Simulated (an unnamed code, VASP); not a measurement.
# TiC in two plane-wave programs

Wanted: the spread between two codes on one cell, functional and k mesh. The cell is generated by rule, not measured, and may not be a known phase. Of the first pair: The two relaxations start from unlike cells of this crystal (the structure described is the unnamed code's start), so only their ends are compared.

Calculated with the unnamed code; plane waves, with VASP 6.6.1 beside it; PBEsol.

The structure was built from a prototype and need not be the compound's stable phase.

## Step 1: Starting point

The structure is orthorhombic, space group Cmcm (No. 63). Conventional cell: a = 3.793 Å, b = 3.793 Å, c = 5.364 Å, α = 90.00°, β = 90.00°, γ = 90.00°. Ti has 6 C at 1.97 to 2.37 Å nearest. C has 6 Ti at 1.97 to 2.37 Å nearest. Farther neighbours are not listed.

## Step 2: VASP: relaxation of cell and atoms, PBEsol

The relaxed volume is the usual yardstick between codes: in a stiff, nearly cubic crystal its relative difference is about their pressure difference at one cell divided by the bulk modulus.

Lines of VASP's logs that name or quote its potential files are left out.

INCAR reads:

```
SYSTEM = TiC
PREC = Accurate
ENCUT = 600
EDIFF = 1E-07
NELM = 120
ISMEAR = 1
SIGMA = 0.15
LREAL = .FALSE.
ALGO = Normal
GGA = PS
NBANDS = 22
LASPH = .TRUE.
LORBIT = 11
LWAVE = .FALSE.
LCHARG = .FALSE.
ISIF = 3
IBRION = 2
NSW = 80
EDIFFG = -0.005
GGA_COMPAT = .FALSE.
NELMIN = 4
KPAR = 2
```

POSCAR reads:

```
TiC
1.0
    3.0068731321      0.7913214650      0.0000000000
    0.7913214650      3.0068731321      0.0000000000
    0.0000000000      0.0000000000      4.6812523513
Ti C
2 2
Direct
    0.1664614809      0.1664614809      0.0000000000
    0.8335385191      0.8335385191      0.5000000000
    0.5000000000      0.5000000000      0.2500000000
    0.5000000000      0.5000000000      0.7500000000
```

KPOINTS reads:

```
Automatic mesh
0
Gamma
14 14 8
0 0 0
```

The projector-augmented-wave data sets are Ti_sv and C (PBE family, release 64).

Command:

```sh
mpirun -np 2 vasp_std
```

Numbers of over 12 decimals in the logs are rounded to 6 here.

Output:

```text
[banner, memory and clock lines left out]
running    2 mpi-ranks, on    1 nodes
 distrk:  each k-point on    1 cores,    2 groups
 distr:  one band on    1 cores,    1 groups

 POSCAR found type information on POSCAR TiC
 POSCAR found :  2 types and       4 ions
|                                                                             |
|               ----> ADVICE to this user running VASP <----                  |
|                                                                             |
|     You enforced a specific xc type in the INCAR file but a different       |
|     [... a line on the potential file left out ...]
|     I HOPE YOU KNOW WHAT YOU ARE DOING!                                     |
|                                                                             |

 LDA part: xc-table for (Slater+PW92), standard interpolation
 POSCAR, INCAR and KPOINTS ok, starting setup
 FFT: planning ... GRIDC
 FFT: planning ... GRID_SOFT
 FFT: planning ... GRID
 WAVECAR not read
 entering main loop
       N       E                     dE             d eps       ncg     rms          rms(c)
DAV:   1     0.374634515255E+03    0.37463E+03   -0.17518E+04 12540   0.199E+03
DAV:   2     0.293106601749E+01   -0.37170E+03   -0.35699E+03 12624   0.536E+02
DAV:   3    -0.457526169761E+02   -0.48684E+02   -0.47193E+02 22140   0.159E+02
DAV:   4    -0.483474155958E+02   -0.25948E+01   -0.25829E+01 16410   0.369E+01
DAV:   5    -0.484893646824E+02   -0.14195E+00   -0.14191E+00 18366   0.736E+00    0.268E+01
DAV:   6    -0.398359869087E+02    0.86534E+01   -0.73729E+01 16806   0.743E+01    0.845E+00
DAV:   7    -0.391057735439E+02    0.73021E+00   -0.91888E+00 16552   0.254E+01    0.643E+00
DAV:   8    -0.391073298476E+02   -0.15563E-02   -0.10371E+00 14714   0.812E+00    0.200E+00
DAV:   9    -0.390807272174E+02    0.26603E-01   -0.11603E-01 16690   0.268E+00    0.599E-01
DAV:  10    -0.390868773973E+02   -0.61502E-02   -0.57283E-02 14954   0.183E+00    0.539E-01
DAV:  11    -0.390821452733E+02    0.47321E-02   -0.21728E-02 15548   0.941E-01    0.678E-02
DAV:  12    -0.390822909503E+02   -0.14568E-03   -0.11111E-03 18252   0.225E-01    0.841E-02
DAV:  13    -0.390822141315E+02    0.76819E-04   -0.24454E-04 17344   0.758E-02    0.120E-02
DAV:  14    -0.390822144441E+02   -0.31260E-06   -0.70299E-06 14918   0.212E-02    0.523E-03
DAV:  15    -0.390822141329E+02    0.31122E-06   -0.13407E-06 14822   0.716E-03    0.162E-03
DAV:  16    -0.390822141141E+02    0.18762E-07   -0.56540E-08  9676   0.246E-03
   1 F= -.39082214E+02 E0= -.39082389E+02  d E =-.390822E+02
[...]
2 F= -.39084566E+02 E0= -.39084767E+02  d E =-.235140E-02
[...]
3 F= -.39085272E+02 E0= -.39085470E+02  d E =-.305820E-02
[...]
4 F= -.39085896E+02 E0= -.39086087E+02  d E =-.623968E-03
[...]
5 F= -.39085979E+02 E0= -.39086174E+02  d E =-.706480E-03
 curvature:  -0.43 expect dE=-0.184E-04 dE for cont linesearch -0.447E-09
 trial: gam= 0.01938 g(F)=  0.988E-05 g(S)=  0.332E-04 ort = 0.161E-05 (trialstep = 0.887E+00)
 search vector abs. value=  0.440E-04
 bond charge predicted
       N       E                     dE             d eps       ncg     rms          rms(c)
DAV:   1    -0.390859986829E+02   -0.19798E-04   -0.37203E-03 14966   0.108E+00    0.464E-02
DAV:   2    -0.390860183200E+02   -0.19637E-04   -0.50777E-04 12564   0.217E-01    0.291E-02
DAV:   3    -0.390860024988E+02    0.15821E-04   -0.24037E-05 17042   0.722E-02    0.256E-03
DAV:   4    -0.390860027720E+02   -0.27315E-06   -0.46130E-06 13888   0.246E-02    0.100E-03
DAV:   5    -0.390860027454E+02    0.26555E-07   -0.85549E-08 11366   0.349E-03
   6 F= -.39086003E+02 E0= -.39086195E+02  d E =-.239494E-04
 trial-energy change:   -0.000024  1 .order   -0.000024   -0.000038   -0.000010
 step:   1.2058(harm=  1.2058)  dis= 0.00043  next Energy=   -39.086005 (dE=-0.260E-04)
 reached required accuracy - stopping structural energy minimisation
```

Parts of OUTCAR (step 2):

```text
ion  position               nearest neighbor table
   1  0.166  0.166  0.000-   3 2.14   4 2.14   3 2.15   4 2.15   3 2.15   4 2.15
   2  0.834  0.834  0.500-   3 2.14   4 2.14   3 2.15   4 2.15   3 2.15   4 2.15
   3  0.500  0.500  0.250-   1 2.14   2 2.14   1 2.15   1 2.15   2 2.15   2 2.15
   4  0.500  0.500  0.750-   1 2.14   2 2.14   1 2.15   1 2.15   2 2.15   2 2.15

  LATTYP: Found a base centered orthorhombic cell.
 ALAT       =     3.1332632158
 B/A-ratio  =     1.7143335692
 C/A-ratio  =     1.4940501416

 Subroutine GETGRP returns: Found  8 space group operations
 (whereof  4 operations were pure point group operations)

The static configuration has the point symmetry C_2v.
 The point group associated with its full space group is D_2h.

 Found    285 irreducible k-points:

   k-points           NKPTS =    285   k-points in BZ     NKDIM =    285   number of bands    NBANDS=     22

   dimension x,y,z NGX =    28 NGY =   28 NGZ =   40
   dimension x,y,z NGXF=    56 NGYF=   56 NGZF=   80

   ENCUT  =  600.0 eV  44.10 Ry    6.64 a.u.   6.21  6.21  9.35*2*pi/ulx,y,z

   NELECT =      32.0000    total number of electrons

 k-points in reciprocal lattice and weights: Automatic mesh
   0.00000000  0.00000000  0.00000000       0.001
   0.07142857 -0.00000000  0.00000000       0.003
   0.14285714  0.00000000  0.00000000       0.003
   0.21428571 -0.00000000  0.00000000       0.003
   0.28571429 -0.00000000  0.00000000       0.003
   0.35714286 -0.00000000  0.00000000       0.003
   0.42857143 -0.00000000  0.00000000       0.003
   0.50000000 -0.00000000  0.00000000       0.001
   0.07142857  0.07142857  0.00000000       0.001
[...]
-0.42857143  0.42857143  0.50000000       0.001
   0.50000000  0.50000000  0.50000000       0.001

 average (electrostatic) potential at core
       1 -70.3484       2 -70.3484       3 -44.5684       4 -44.5684

 E-fermi :  10.1330

 k-point     1 :       0.0000    0.0000    0.0000
  band No.  band energies     occupation
    ...
     11       3.1021      2.00000
     12       6.7383      2.00000
     13       6.7399      2.00000
     14       9.0171      2.00000
     15       9.0184      2.00000
     16      10.7008     -0.00000
     17      10.7019     -0.00000
     18      10.7732     -0.00000
     19      10.8372     -0.00000
     20      10.8382     -0.00000
    ...

 k-point     2 :       0.0714   -0.0000    0.0000
  band No.  band energies     occupation
    ...
     11       3.1919      2.00000
     12       6.5507      2.00000
     13       6.8106      2.00000
     14       8.7534      2.00000
     15       8.7902      2.00000
     16      10.4114     -0.02476
     17      10.7849     -0.00000
     18      10.8937     -0.00000
     19      11.0288     -0.00000
     20      11.1155     -0.00000
    ...

 k-point     3 :       0.1429    0.0000    0.0000
  band No.  band energies     occupation
    ...
     12       6.0858      2.00000
     13       7.0194      2.00000
     14       8.2323      2.00000
     15       8.3103      2.00000
     16       9.8195      2.01181
     17      11.0281     -0.00000
     18      11.1892     -0.00000
     19      11.4054     -0.00000
     20      11.6647     -0.00000
     21      13.7306      0.00000
    ...

  Total        0.0064188      0.0064188     -0.0086810     -0.0053523      0.0000000      0.0000000
  in kB        0.2599461      0.2599461     -0.3515577     -0.2167531      0.0000000      0.0000000
  external PRESSURE =       0.0561115 kB  Pullay stress =       0.0000000 kB

  energy-cutoff  :      600.00
  volume of cell :       39.56
      direct lattice vectors                 reciprocal lattice vectors
     3.021817276  0.809893967  0.000000000     0.356537620 -0.095557620  0.000000000
     0.809893967  3.021817276  0.000000000    -0.095557620  0.356537620  0.000000000
     0.000000000  0.000000000  4.667886834     0.000000000  0.000000000  0.214229701

 POSITION                                       TOTAL-FORCE (eV/Angst)
 -----------------------------------------------------------------------------------
      0.63855      0.63855      0.00000         0.001562      0.001562      0.000000
      3.19317      3.19317      2.33394        -0.001562     -0.001562      0.000000
      1.91586      1.91586      1.16697        -0.000000      0.000000     -0.000000
      1.91586      1.91586      3.50092        -0.000000     -0.000000      0.000000
 -----------------------------------------------------------------------------------
    total drift:                               -0.000000     -0.000000     -0.000000

  FREE ENERGIE OF THE ION-ELECTRON SYSTEM (eV)
  ---------------------------------------------------
  free  energy   TOTEN  =       -39.0860027454 eV

  energy  without entropy=      -39.0865800378  energy(sigma->0) =      -39.08619518

 reached required accuracy - stopping structural energy minimisation

 total charge
# of ion       s       p       d       tot
------------------------------------------
    1        2.205   6.254   2.032  10.490
    2        2.205   6.254   2.032  10.490
    3        0.891   1.482   0.000   2.373
    4        0.891   1.482   0.000   2.373
--------------------------------------------------
tot          6.192  15.471   4.063  25.726

[... 3 further parts left out ...]
```

CONTCAR:

```
TiC
   1.00000000000000
     3.0218172764594193    0.8098939674427730    0.0000000000000000
     0.8098939674427730    3.0218172764594193    0.0000000000000000
     0.0000000000000000    0.0000000000000000    4.6678868338896375
  Ti              C
     2     2
Direct
     0.1666477172880116    0.1666477172880116    0.0000000000000000
     0.8333522827119885    0.8333522827119885    0.5000000000000000
     0.5000000000000000    0.5000000000000000    0.2500000000000000
     0.5000000000000000    0.5000000000000000    0.7500000000000000
```

The run keeps the 8 symmetry operations of its start, so it cannot find a distortion of lower symmetry.

## Step 3: unnamed code: relaxation of cell and atoms, PBEsol

The unnamed code runs on its default PAW (the set named soft_2) files.

Its own start cell and the same functional, mesh and smearing now go to the unnamed code, which takes its cutoff from its data sets.

input.yaml reads:

```yaml
crystal:
  lattice:
    - [2.6818219351, 0.0, 0.0]
    - [0.0, 2.6818219351, 0.0]
    - [0.0, 0.0, 5.3636438702]
  atoms:
    - { symbol: Ti, position: [0.1186499549, 0.1186499549, 0.0] }
    - { symbol: Ti, position: [-0.1186499549, -0.1186499549, 0.5] }
    - { symbol: C, position: [0.5, 0.5, 0.25] }
    - { symbol: C, position: [0.5, 0.5, 0.75] }
kpoints:
  mp_grid: { grid: [14, 14, 8] }
hamiltonian:
  xc: pbesol
scf:
  occupations: { method: methfessel_paxton, width: 0.15 }
output:
  forces: true
  stress: true
  eigenvalues: true
relax:
  adjacent_minimum: "off"
  f_tol: 0.002
  max_steps: 120
  cell: { stress_tol: 0.03 }
```

Command:

```sh
dft run input.yaml --threads 4 --pin off --max-ram 7168MiB --backend cpu --events-out ev --progress --plain --runs-dir out
```

Output:

```text
Engine: dft, aarch64-unknown-linux-gnu
Pseudopotentials: kind: paw
Pseudopotential: Ti, paw, valence charge 12, recommended cutoff 420 eV (normal), Ti.paw
Pseudopotential: C, paw, valence charge 4, recommended cutoff 420 eV (normal), C.paw
Functional definition: PBEsol
  exchange = pbesol_x
  correlation = pbesol_c
Crystal: 4 atoms, lattice volume = 38.576 Å³
Basis set: ecut = 420 eV, 757 PW (Γ), exchange–correlation on 36×36×72 points (8 copies of the dense FFT grid, shifted against one another)
Bands: 20, of which v1, the nominal top of the filled ones, is band 16 counted from 1 (15 counted from 0)
Symmetry: 8 space group operations
Space group: Cmcm (ITA 63), of the structure as read, at distance tolerance 3.4e-5 Å
k-points: 285 of 1568
Non-local potential: Ti, projectors of the file, l = 0: 3, l = 1: 2, l = 2: 3, l = 3: 1
Non-local potential: C, projectors of the file, l = 0: 2, l = 1: 2, l = 2: 1
PAW form: soft (Blöchl's): semilocal exchange-correlation on the pseudo side does not see the compensation charge
PAW frozen core: Ti, regenerated for the run's functional, and the local potential with it (the file was generated under x = pbe(κ = 0.804, μ = 0.219515), c = pbe(β = 0.066725))
PAW frozen core: C, regenerated for the run's functional, and the local potential with it (the file was generated under x = pbe(κ = 0.804, μ = 0.219515), c = pbe(β = 0.066725))
PAW one-centre angular grid: Ti, 590 points (default); XC on 64 Gauss nodes
PAW one-centre angular grid: C, 110 points (default); XC on 64 Gauss nodes
Initial density: superposition of atomic densities (neutral atoms: chi_scale 0, normalization atom), corrected by the library's trained network
Initial wavefunctions: pseudopotential atomic-orbital guess
Functional: x = pbesol(κ = 0.804, μ = 0.123457), c = pbesol(β = 0.046)
SCF iter   1: F=—  HF=-5441.047247 eV  |F-HF|=—  |Δ(HF+E_count)|=         —  Δρ=1.43e-2  dr2=5.94e-2  ethr=1.77e-3  ⟨swp⟩=4.3  Hψ=22812  notcnv=0
preconditioner: auto → Kerker (q_TF=auto, 2.645 Å⁻¹)  [metal: Δε(μ)=0.019 eV  Ē_g=6.487 eV  σ=0.150 eV  W_gap=0.11  n_scr=16 (ndim 8)  ℏωp=23.9 eV  f_vac=0.000  D(μ)=1.09/eV (n_scr^D=2)]
SCF iter   2: F=—  HF=-5441.036429 eV  |F-HF|=—  |Δ(HF+E_count)|=   1.08e-2  S|Δr|=    0.00e0  Δρ=7.04e-3  dr2=1.20e-2  ethr=1.85e-4  ⟨swp⟩=1.0  Hψ=7980  notcnv=0
SCF iter   3: F=—  HF=-5441.033698 eV  |F-HF|=—  |Δ(HF+E_count)|=   2.73e-3  S|Δr|=    0.00e0  Δρ=1.09e-3  dr2=3.03e-4  ethr=3.74e-5  ⟨swp⟩=2.0  Hψ=7503  notcnv=0
SCF iter   4: F=—  HF=-5441.033661 eV  |F-HF|=—  |Δ(HF+E_count)|=   3.76e-5  S|Δr|=    0.00e0  Δρ=2.69e-4  dr2=2.38e-5  ethr=9.48e-7  ⟨swp⟩=2.3  Hψ=8423  notcnv=0
SCF iter   5: F=—  HF=-5441.033740 eV  |F-HF|=—  |Δ(HF+E_count)|=   7.92e-5  S|Δr|=    0.00e0  Δρ=6.83e-5  dr2=1.36e-6  ethr=7.43e-8  ⟨swp⟩=2.8  Hψ=9624  notcnv=0
SCF iter   6: F=-5441.033740 eV  HF=-5441.033740 eV  |F-HF|=2.82e-8  |Δ(HF+E_count)|=   9.46e-8  S|Δr|=    0.00e0  Δρ=1.16e-5  dr2=5.23e-8  ethr=3.13e-10  ⟨swp⟩=5.1  Hψ=23361  notcnv=0
SCF 1 converged in 6 iterations: F = -5441.033740 eV  dr2 = 5.23e-8
  greatest PAW one-centre occupation: 0.999 electrons in one spin orbital (limit 2), on the Ti atom at site 1 (counted from 0), in its partial waves of l = 0
relax step   1: F+E_penalty+E_count = -5441.03373976 eV  Δ(F+E_penalty+E_count) = +0.000e0 eV  max|allowed force component| = 2.629e-1 eV/Å  Δτ_max = 0.0000 Å  P = +14.395 GPa  Ω = 38.576 Å³  (6 SCF iters, dr2 threshold 1.00e-7 eV, accepted)
[...]
relax step  18: F+E_penalty+E_count = -5444.31752897 eV  Δ(F+E_penalty+E_count) = -5.572e-3 eV  max|allowed force component| = 8.028e-4 eV/Å  Δτ_max = 0.0000 Å  P = +0.179 GPa  Ω = 39.508 Å³  stress off target by 4.96e-1 GPa  SCF on the basis re-selected at this cell (its energy is not comparable with the rows above)  (6 SCF iters)
[...]
relax step  19: F+E_penalty+E_count = -5444.31755964 eV  Δ(F+E_penalty+E_count) = -3.067e-5 eV  max|allowed force component| = 1.391e-4 eV/Å  Δτ_max = 0.0001 Å  P = +0.014 GPa  Ω = 39.530 Å³  energy of the carried Pulay correction = -4.318e-5 eV  (3 SCF iters, dr2 threshold 4.00e-7 eV, accepted)
[...]
relax step  20: F+E_penalty+E_count = -5444.31755628 eV  Δ(F+E_penalty+E_count) = +3.362e-6 eV  max|allowed force component| = 2.413e-4 eV/Å  Δτ_max = 0.0000 Å  P = -0.000 GPa  Ω = 39.532 Å³  energy of the carried Pulay correction = -4.682e-5 eV  (4 SCF iters, dr2 threshold 2.61e-9 eV, accepted)
[...]
relax step  21: F+E_penalty+E_count = -5444.31760409 eV  Δ(F+E_penalty+E_count) = -4.782e-5 eV  max|allowed force component| = 2.400e-4 eV/Å  Δτ_max = 0.0000 Å  P = +0.000 GPa  Ω = 39.532 Å³  stress off target by 1.17e-3 GPa  SCF on the basis re-selected at this cell (its energy is not comparable with the rows above)  (4 SCF iters)
basis re-selected at this cell: Δ(F+E_penalty+E_count) = -4.782e-5 eV, ΔP = +0.000 GPa vs the last step (what re-selecting the basis moved, of the pressure what is left beyond the Pulay correction that the steps carried, after the strain that the cell walked since its last selection, with what the two solves' SCF thresholds leave and, on support functions, any second-order correction that the steps lacked; it is no m [...]
SCF converged after 4 iterations
Stability not checked: this state was not tested for a lower state beside it, because cold or Methfessel-Paxton smearing, or corrected tetrahedra, fill the levels in a way that the test cannot read (fill_not_monotonic; see scf.lower_state_search)
Free energy (F): -5444.317604 eV
Harris-Foulkes:  -5444.317604 eV  (|F-HF|=0.00e0)
Internal energy: -5444.318185 eV  (E = F + TS)
E sigma→0 (E₀):  -5444.317749 eV
Entropy (-TS):   0.000581 eV (0.145 meV/atom)
Fermi energy:    15.573841 eV
--- Per-component energies (eV) ---
  E_band       = -204.083638
  E_kinetic    = 726.545260
  E_local      = -1528.110276  (includes V_loc(G=0)·N_el)
  E_nonlocal   = 67.636577
  E_hartree    = 624.445177
  E_xc         = -293.440104
  E_vxc        = -367.903217  (∫ρ·V_xc dr)
  E_paw        = -2233.250034  (= ΣΔE_a)
  E_vpaw       = -351.142595  (= ΣTr[D̂ρ^β])
  E_aug_tail   = 0.000273  (compensation charges beyond the density's cutoff)
  E_ewald      = -2808.466028
  E_core_change = 0.320970  (= ΣΔE_core)
  E_smearing   = 0.000581  (= −TS)
  E_closure    = -0.000000  (closes the sum)
  Σ components = -5444.317604   (vs F -5444.317604, Δ=0.00e0)
--- Forces (eV/Å), atoms counted from 1 ---
  atom   1  Ti     0.00024002     0.00024002     0.00000000
  atom   2  Ti    -0.00024002    -0.00024002     0.00000000
  atom   3  C      0.00000000     0.00000000     0.00000000
  atom   4  C      0.00000000     0.00000000     0.00000000
  max |Σ_I F_I| component: 6.31e-30 eV/Å
--- Stress (GPa, compression-positive) ---
        0.000702      -0.000359       0.000000
       -0.000359       0.000702       0.000000
        0.000000       0.000000      -0.001170
  P = ⅓ Tr σ = 0.0001 GPa (0.001 kbar)
--- Band table (eV; the first three rows and the last of 285) ---
  k-point 0: bands = [... 12 lower, 12.1722, 14.4543, 14.4546, 16.1490, 16.1490, 16.2181, 16.2862, 16.2863]
  k-point 1: bands = [... 12 lower, 12.1950, 14.1517, 14.1519, 15.9643, 16.4161, 16.4162, 16.5102, 16.5103]
  k-point 2: bands = [... 12 lower, 12.2750, 13.6113, 13.6114, 15.2325, 16.7766, 16.7767, 17.1814, 17.1815]
  k-point 284: bands = [... 12 lower, 12.8015, 12.8015, 12.9790, 12.9790, 17.0337, 17.0337, 17.9252, 17.9252]
--- Relaxed structure (18 steps of the walk, 18 accepted, 3 SCFs on fresh bases) ---
  F+E_penalty+E_count = -5444.31760409 eV   max|allowed force component| = 2.400e-4 eV/Å   (the final SCF, on the basis selected at the relaxed cell)
  cell:  # Å, volume = 39.5325 Å³
    - [3.020870, 0.809441, 0.0]
    - [0.809441, 3.020870, 0.0]
    - [0.0, 0.0, 4.667097]
  atoms:
    - { symbol: Ti, position: [0.166663, 0.166663, 0] }
    - { symbol: Ti, position: [-0.166663, -0.166663, 0.5] }
    - { symbol: C, position: [0.5, 0.5, 0.25] }
    - { symbol: C, position: [0.5, 0.5, 0.75] }
```

The job ended after 70 s (4 threads of Arm Neoverse V1, shared host; peak memory 0.52 GiB).

The column dr2 measures how far the density is from self-consistency, as an energy; F and HF (Harris–Foulkes) agree once it is small.

## Step 4: Comparison

Known differences besides the potentials themselves: the cutoff is 420 eV in the unnamed code and 600 eV in VASP; the unnamed code makes its cores anew for this functional, VASP keeps those of its PBE data sets; the unnamed code adds a Pulay correction to the stress that steers its cell, VASP none. Total energies have different zeros and are not compared.

Both answers:

| quantity | unnamed code | VASP | difference |
| --- | --- | --- | --- |
| volume (Å³) | 39.53 | 39.56 | -0.08 % |
| edge a after relaxation, in the typed setting (Å) | 3.127 | 3.128 | -0.04 % |
| edge c after relaxation, in the typed setting (Å) | 4.667 | 4.668 | -0.02 % |

(Part 1 of 2 ends here.)

[Lines on the potential files, build, host, timing and source positions are cut from VASP's logs without a mark.]

[Logs are printed without paths, hosts, clocks, repeated set-up lines and the standing remarks that a program may print on its own settings, such as how far it seeks lower states.]

[Hosts, paths, dates, database ids (printed as entryN), source tags and the programs' standing remarks are cut or masked in the printed files.]

[VASP runs that did not converge can be left out without a line of their own.]
